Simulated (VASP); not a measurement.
Given:

```
PbSe
1.0
    0.00000     3.15293     3.10634
    3.10634     0.00000     3.10634
    3.10634     3.15293     0.00000
Pb Se
1 1
Cartesian
  0.00000   0.00000   0.00000
  3.10634   3.15293   3.10634
```

These are PBE GGA, VASP's PBE PAW potentials (set 64) (plane waves; VASP) values and carry that method's errors. Settings: 480 eV cut-off, 8×8×8 Γ-centred mesh, Gaussian smearing of 0.050 eV, potentials Pb_d Se.

**Question.** What does the run give for the energy per atom (σ→0)?

**Answer.** 
```
Property                        Value
---------------------  --------------
energy per atom (σ→0)  -4.097 eV/atom
```

The absolute energy has meaning only against runs of the same code, potentials and settings.

The compound is PbSe in the rock salt structure. This cell was strained or had an atom moved on purpose.
